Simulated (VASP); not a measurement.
Given:

```
CaB6
1.0
    4.14775     0.00000     0.00000
    0.00000     4.14775     0.00000
    0.00000     0.00000     4.14775
Ca B
1 6
Direct
  0.00000   0.00000   0.00000
  0.79824   0.50000   0.50000
  0.50000   0.20176   0.50000
  0.50000   0.79824   0.50000
  0.20176   0.50000   0.50000
  0.50000   0.50000   0.79824
  0.50000   0.50000   0.20176
```

All values below come from PBE GGA, VASP's PBE PAW potentials (set 64) (plane waves; VASP). Numerical set-up: 600 eV cut-off, 8×8×8 Γ-centred mesh, Gaussian smearing of 0.050 eV, potentials Ca_sv B.

Each row applies one change to this cell, which was relaxed at other settings and keeps the small stress of the first row; at a fixed cut-off the stress holds a Pulay part, so it need not integrate to ΔE exactly. Stress is in GPa, positive when the cell is compressed; gaps are those on the k-mesh. The small gap listed here is not a true gap: in PBE the valence and conduction bands of CaB6 overlap slightly near X, and their crossing falls between mesh points.

```csv
change,ΔE (meV/atom),σxx,σyy,σzz,"largest shear component, with its sign (GPa)",largest force (eV/Å),gap (eV)
none,0.0,0.11,0.11,0.11,0.00,0.009,0.07
shear strain γ_xy = +0.5 % with the ions relaxed,0.0,0.10,0.10,0.10,-0.21,0.000,0.07
shear strain γ_xy = -0.5 % with the ions relaxed,0.0,0.10,0.10,0.10,0.21,0.000,0.07
shear strain γ_xy = +1.0 % with the ions relaxed,0.1,0.10,0.10,0.10,-0.41,0.001,0.06
shear strain γ_xy = -1.0 % with the ions relaxed,0.1,0.10,0.10,0.10,0.41,0.001,0.06
shear strain γ_xy = +1.5 % with the ions relaxed,0.3,0.11,0.11,0.11,-0.62,0.002,0.06
shear strain γ_xy = -1.5 % with the ions relaxed,0.3,0.11,0.11,0.11,0.62,0.002,0.06
shear strain γ_xy = +2.0 % with the ions relaxed,0.5,0.11,0.11,0.11,-0.82,0.004,0.06
shear strain γ_xy = -2.0 % with the ions relaxed,0.5,0.11,0.11,0.11,0.82,0.004,0.06
shear strain γ_xy = +2.5 % with the ions relaxed,0.8,0.12,0.12,0.12,-1.03,0.001,0.06
shear strain γ_xy = -2.5 % with the ions relaxed,0.8,0.12,0.12,0.12,1.03,0.001,0.06
shear strain γ_xy = +3.0 % with the ions relaxed,1.2,0.13,0.13,0.12,-1.24,0.001,0.06
shear strain γ_xy = -3.0 % with the ions relaxed,1.2,0.13,0.13,0.12,1.24,0.001,0.06
```

Failed runs are left out, and for metals the shear rows, which the mesh's noise covers.

The compound is CaB6 in the cab6 structure.
